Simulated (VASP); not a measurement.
# BiSF (P3m1) in VASP: a series of runs

Runs on BiSF. Level: r2SCAN. Tasks: single point, relaxation of cell and atoms.

Everything below comes from runs of VASP 6.6.1. Logs are shortened: lines on timing, memory, paths and dates and some standing lists are left out, and cuts for length are marked.

### Step 1. The cell of the first run

It takes space group P3m1 (No. 156, trigonal). The conventional cell has a = 4.003 Å, b = 4.003 Å, c = 4.547 Å, α = 90.00°, β = 90.00°, γ = 120.00°. Bi (site symmetry 3m) has 3 F at 2.44 Å and 3 S at 2.74 Å within 3.2 Å. Within 3.6 Å of S (site symmetry 3m) lie 3 Bi at 2.74 Å and 6 F at 3.22 to 3.26 Å. Within 3.3 Å of F (site symmetry 3m) lie 3 Bi at 2.44 Å and 6 S at 3.22 to 3.26 Å.

### Step 2. Single point, r2SCAN

Contents of POSCAR:

```
BiSF
1.0
    4.0029912168      0.0000000000      0.0000000000
   -2.0014956084      3.4666920849      0.0000000000
    0.0000000000      0.0000000000      4.5468913397
Bi S F
1 1 1
Direct
    0.0000000000      0.0000000000     -0.0521725402
    0.3333333333      0.6666666667      0.2733168656
    0.6666666667      0.3333333333      0.7788556746
```

Contents of INCAR.step1:

```
  PREC = Accurate
  ENCUT = 520
  ISMEAR = 0
  SIGMA = 0.03
  LREAL = False
  LASPH = True
  NELM = 80
  NBANDS = 21
  GGA = PE
  ALGO = Normal
  EDIFF = 1E-4
  LWAVE = True
  LCHARG = False
```

Contents of INCAR.step2:

```
  PREC = Accurate
  ENCUT = 520
  EDIFF = 1E-7
  ISMEAR = 0
  SIGMA = 0.03
  LREAL = False
  LASPH = True
  NELM = 80
  ALGO = Normal
  ISIF = 2
  LWAVE = False
  LCHARG = False
  METAGGA = R2SCAN
  LMIXTAU = True
  NBANDS = 21
  ISTART = 1
```

Contents of KPOINTS:

```
regular mesh
0
Gamma
  6 6 4
```

Potentials or basis: VASP PAW PBE potentials, release 64 (Bi_d, S, F).

Started as:

```sh
$ cat potpaw_PBE.64/Bi_d/POTCAR potpaw_PBE.64/S/POTCAR potpaw_PBE.64/F/POTCAR > POTCAR
$ cp INCAR.step1 INCAR
$ mpirun -np 1 vasp_std > vasp.out
$ cp INCAR.step2 INCAR
$ mpirun -np 1 vasp_std > vasp.out
```

OUTCAR:

```text
PREC = Accurate
   ENCUT = 520
   EDIFF = 1E-7
   ISMEAR = 0
   LREAL = False
   LASPH = True
   NELM = 80
   ISIF = 2
   METAGGA = R2SCAN
   ISTART = 1

 ion  position               nearest neighbor table
   1  0.000  0.000  0.948-   3 2.44   3 2.44   3 2.44   2 2.74   2 2.74   2 2.74
   2  0.333  0.667  0.273-   1 2.74   1 2.74   1 2.74
   3  0.667  0.333  0.779-   1 2.44   1 2.44   1 2.44

  LATTYP: Found a hexagonal cell.
 ALAT       =     4.0029912168
 C/A-ratio  =     1.1358734240

  Lattice vectors:

 A1 = (   4.0029912168,   0.0000000000,   0.0000000000)
 A2 = (  -2.0014956084,   3.4666920849,   0.0000000000)
 A3 = (   0.0000000000,   0.0000000000,   4.5468913397)

Analysis of symmetry for initial positions (statically):
=====================================================================
 Subroutine PRICEL returns:
 Original cell was already a primitive cell.

 Routine SETGRP: Setting up the symmetry group for a
 hexagonal supercell.

 Subroutine GETGRP returns: Found  6 space group operations
 (whereof  6 operations were pure point group operations)
 out of a pool of 24 trial point group operations.

The static configuration has the point symmetry C_3v.

Analysis of symmetry for dynamics (positions and initial velocities):
=====================================================================
 Subroutine PRICEL returns:
 Original cell was already a primitive cell.

 Routine SETGRP: Setting up the symmetry group for a
 hexagonal supercell.

 Subroutine GETGRP returns: Found  6 space group operations
 (whereof  6 operations were pure point group operations)
 out of a pool of 24 trial point group operations.

The dynamic configuration has the point symmetry C_3v.

 Subroutine INISYM returns: Found  6 space group operations
 (whereof  6 operations are pure point group operations),
 and found     1 'primitive' translations

----------------------------------------------------------------------------------------

                                     Primitive cell

  volume of cell :      63.0978

  direct lattice vectors                    reciprocal lattice vectors
     4.002991217  0.000000000  0.000000000     0.249813189  0.144229712  0.000000000
    -2.001495608  3.466692085  0.000000000     0.000000000  0.288459423  0.000000000
     0.000000000  0.000000000  4.546891340     0.000000000  0.000000000  0.219930481

  length of vectors
     4.002991217  4.002991217  4.546891340     0.288459423  0.288459423  0.219930481

  position of ions in fractional coordinates (direct lattice)
     0.000000000  0.000000000  0.947827460
     0.333333333  0.666666667  0.273316866
     0.666666667  0.333333333  0.778855675

  ion indices of the primitive-cell ions
   primitive index   ion index
                 1           1
                 2           2
                 3           3

----------------------------------------------------------------------------------------

 KPOINTS: regular mesh

Automatic generation of k-mesh.
 Grid dimensions read from file:
 generate k-points for:    6    6    4

 Generating k-lattice:

  Cartesian coordinates                     Fractional coordinates (reciprocal lattice)
     0.041635531  0.024038285  0.000000000     0.166666667 -0.000000000  0.000000000
     0.000000000  0.048076571  0.000000000     0.000000000  0.166666667  0.000000000
     0.000000000  0.000000000  0.054982620     0.000000000  0.000000000  0.250000000

  Length of vectors
     0.048076571  0.048076571  0.054982620

  Shift w.r.t. Gamma in fractional coordinates (k-lattice)
     0.000000000  0.000000000  0.000000000

 Subroutine IBZKPT returns following result:
 ===========================================

 Found     24 irreducible k-points:

 Following reciprocal coordinates:
            Coordinates               Weight
  0.000000  0.000000  0.000000      1.000000
  0.166667  0.000000  0.000000      6.000000
  0.333333 -0.000000  0.000000      6.000000
  0.500000 -0.000000  0.000000      3.000000
  0.166667  0.166667  0.000000      6.000000
  0.333333  0.166667  0.000000     12.000000
[... 16 lines left out ...]
  0.333333  0.166667  0.500000     12.000000
  0.333333  0.333333  0.500000      2.000000
   k-points           NKPTS =     24   k-points in BZ     NKDIM =     24   number of bands    NBANDS=     21
   number of dos      NEDOS =    301   number of ions     NIONS =      3
   total plane-waves  NPLWV =  32400
   dimension x,y,z NGX =    30 NGY =   30 NGZ =   36
   dimension x,y,z NGXF=    60 NGYF=   60 NGZF=   72
   ions per type =               1   1   1
   NGX,Y,Z   is equivalent  to a cutoff of  12.46, 12.46, 13.16 a.u.
   NGXF,Y,Z  is equivalent  to a cutoff of  24.92, 24.92, 26.33 a.u.
 SYSTEM =  unknown system
   PREC   = accura    normal or accurate (medium, high low for compatibility)
   ISTART =      1    job   : 0-new  1-cont  2-samecut
   ICHARG =      0    charge: 1-file 2-atom 10-const
   ISPIN  =      1    spin polarized calculation?
   LNONCOLLINEAR =      F non collinear calculations
   LSORBIT =      F    spin-orbit coupling
   LASPH  =      T    aspherical Exc in radial PAW
   ENCUT  =  520.0 eV  38.22 Ry    6.18 a.u.   7.44  7.44  8.45*2*pi/ulx,y,z
   NELM   =     80;   NELMIN=  2; NELMDL=  0     # of ELM steps
   EDIFF  = 0.1E-06   stopping-criterion for ELM
   LREAL  =      F    real-space projection
   EDIFFG = 0.1E-05   stopping-criterion for IOM
   NSW    =      0    number of steps for IOM
   IBRION =     -1    ionic relax: 0-MD 1-quasi-New 2-CG
   NFREE  =      0    steps in history (QN), initial steepest desc. (CG)
   ISIF   =      2    stress and relaxation
   ISYM   =      2    0-nonsym 1-usesym 2-fastsym
   POTIM  = 0.5000    time-step for ionic-motion
   TEBEG  =    0.0;   TEEND  =   0.0 temperature during run
   PSTRESS=    0.0 pullay stress
   NELECT =      28.0000    total number of electrons
   NUPDOWN=      -1.0000    fix difference up-down
   EMIN   =  10.00;   EMAX   =-10.00  energy-range for DOS
   EFERMI =   0.00;   METHOD = LEGACY
   ISMEAR =     0;   SIGMA  =   0.03  broadening in eV -4-tet -1-fermi 0-gaus
   EFERMI_NEDOS =   21; number of points for ismear=-14 and -15
   IALGO  =     38    algorithm
   IMIX   =      4    mixing-type and parameters
     AMIX     =   0.40;   BMIX     =  1.00
     AMIX_MAG =   1.60;   BMIX_MAG =  1.00
  volume/ion in A,a.u.               =      21.03       141.94
  Fermi-wavevector in a.u.,A,eV,Ry     =   1.248694  2.359689 21.214702  1.559237
  Thomas-Fermi vector in A             =   2.382769
   LORBIT       =      0    0 simple, 1 ext, 2 COOP (PROOUT), +10 PAW based schemes
   METAGGA = R2SCAN    functional components
   LHFCALC =     F    Hartree Fock is set to
   AEXX    =    0.0000 exact exchange contribution
   IVDW    =     0    specifies the selected vdW correction
   LEPSILON=     F    determine dielectric tensor
   LRPA    =     F    only Hartree local field effects (RPA)
 non-spin polarized calculation
 Gauss-broadening in eV      SIGMA  =   0.03
  energy-cutoff  :      520.00
  volume of cell :       63.10
 maximum number of plane-waves:      1739
 NGX is ok and might be reduce to    30
   NGX = 15   NGY = 15   NGZ = 17

 number of electron      28.0000001 magnetization

 Free energy of the ion-electron system (eV)
  ---------------------------------------------------
  ext. energy  EPLUGINS =         0.00000000
  ---------------------------------------------------
  free energy    TOTEN  =       -73.58290731 eV

  energy without entropy =      -73.58290731  energy(sigma->0) =      -73.58290731

 E-fermi :   4.0409     XC(G=0): -10.1980

 val. band max:        3.8857745363   @ k =   0.0000   0.0000   0.5000
 cond. band min:       5.7843968673   @ k =   0.0000   0.0000   0.5000
 fundamental gap:      1.8986223310
 Fermi energy:         4.0409330258

 k-point     1 :       0.0000    0.0000    0.0000
  band No.  band energies     occupation
      1     -19.9297      2.00000
      2     -19.0522      2.00000
      3     -19.0522      2.00000
      4     -19.0252      2.00000
      5     -19.0252      2.00000
      6     -18.9071      2.00000
[... 13 lines left out ...]
     20      14.9144      0.00000
     21      14.9144      0.00000

 k-point     2 :       0.1667    0.0000    0.0000
  band No.  band energies     occupation
      1     -19.9627      2.00000
      2     -19.0537      2.00000
      3     -19.0425      2.00000
      4     -19.0301      2.00000
      5     -19.0251      2.00000
      6     -18.8390      2.00000
[... 13 lines left out ...]
     20      14.8636      0.00000
     21      15.2051      0.00000

 k-point     3 :       0.3333   -0.0000    0.0000
  band No.  band energies     occupation
      1     -20.0268      2.00000
      2     -19.0449      2.00000
      3     -19.0346      2.00000
      4     -19.0306      2.00000
      5     -19.0136      2.00000
      6     -18.7235      2.00000
[... 13 lines left out ...]
     20      15.1860      0.00000
     21      15.9672      0.00000

 k-point     4 :       0.5000   -0.0000    0.0000
  band No.  band energies     occupation
      1     -20.0577      2.00000
      2     -19.0458      2.00000
      3     -19.0350      2.00000
      4     -19.0220      2.00000
      5     -19.0033      2.00000
      6     -18.6690      2.00000
[... 13 lines left out ...]
     20      15.6122      0.00000
     21      15.6647      0.00000

 k-point     5 :       0.1667    0.1667    0.0000
  band No.  band energies     occupation
      1     -20.0100      2.00000
      2     -19.0527      2.00000
      3     -19.0346      2.00000
      4     -19.0337      2.00000
      5     -19.0176      2.00000
      6     -18.7454      2.00000
[... 13 lines left out ...]
     20      14.9522      0.00000
     21      16.2883      0.00000
[... 382 lines left out ...]
     20      16.1516      0.00000
     21      16.9500      0.00000

 k-point    22 :       0.1667    0.1667    0.5000
  band No.  band energies     occupation
      1     -20.0093      2.00000
      2     -19.0511      2.00000
      3     -19.0354      2.00000
      4     -19.0342      2.00000
      5     -19.0166      2.00000
      6     -18.7386      2.00000
[... 13 lines left out ...]
     20      15.4331      0.00000
     21      16.0155      0.00000

 k-point    23 :       0.3333    0.1667    0.5000
  band No.  band energies     occupation
      1     -20.0540      2.00000
      2     -19.0510      2.00000
      3     -19.0397      2.00000
      4     -19.0244      2.00000
      5     -19.0101      2.00000
      6     -18.6471      2.00000
[... 13 lines left out ...]
     20      15.9312      0.00000
     21      16.2899      0.00000

 k-point    24 :       0.3333    0.3333    0.5000
  band No.  band energies     occupation
      1     -20.0648      2.00000
      2     -19.0623      2.00000
      3     -19.0330      2.00000
      4     -19.0218      2.00000
      5     -19.0211      2.00000
      6     -18.6027      2.00000
[... 13 lines left out ...]
     20      15.0970      0.00000
     21      16.3705      0.00000

------------------------ aborting loop because EDIFF is reached ----------------------------------------

  FORCE on cell =-STRESS in cart. coord.  units (eV):
  Direction    XX          YY          ZZ          XY          YZ          ZX
  --------------------------------------------------------------------------------------
  -------------------------------------------------------------------------------------
  Total        0.0341201      0.0341201     -0.0414705     -0.0000000      0.0000000      0.0000000
  in kB        0.8663748      0.8663748     -1.0530170     -0.0000000      0.0000000      0.0000000
  external PRESSURE =       0.2265775 kB  Pullay stress =       0.0000000 kB

 VOLUME and BASIS-vectors are now :
 -----------------------------------------------------------------------------
  energy-cutoff  :      520.00
  volume of cell :       63.10
      direct lattice vectors                 reciprocal lattice vectors
     4.002991217  0.000000000  0.000000000     0.249813189  0.144229712  0.000000000
    -2.001495608  3.466692085  0.000000000     0.000000000  0.288459423  0.000000000
     0.000000000  0.000000000  4.546891340     0.000000000  0.000000000  0.219930481

 POSITION                                       TOTAL-FORCE (eV/Angst)
 -----------------------------------------------------------------------------------
      0.00000      0.00000      4.30967         0.000000      0.000000      0.013651
     -0.00000      2.31113      1.24274        -0.000000      0.000000      0.011191
      2.00150      1.15556      3.54137         0.000000     -0.000000     -0.024843
 -----------------------------------------------------------------------------------
    total drift:                                0.000000     -0.000000     -0.001453

  FREE ENERGIE OF THE ION-ELECTRON SYSTEM (eV)
  ---------------------------------------------------
  free  energy   TOTEN  =       -73.5829073105 eV

  energy  without entropy=      -73.5829073105  energy(sigma->0) =      -73.58290731
```

It took 2.1 min on 1 thread of Intel Xeon Platinum 8259CL at 2.50GHz (Skylake/Cascade Lake), shared host; peak memory 0.2 GiB.

Results:

* Free energy: -73.5829 eV
* Pressure: 0.0 GPa
* Largest force: 0.025 eV/Å
* Band gap on the k mesh: 1.90 eV

Forces on the atoms (eV/Å):
```
Bi   0.000  0.000  0.014
S    0.000  0.000  0.011
F    0.000  0.000 -0.025
```

Caveat: the PAW data sets were made with another functional, which shifts forces and pressure a little; spin-orbit coupling is left out, which moves the levels of the heavy elements.

(Part 1 of 2 ends here.)
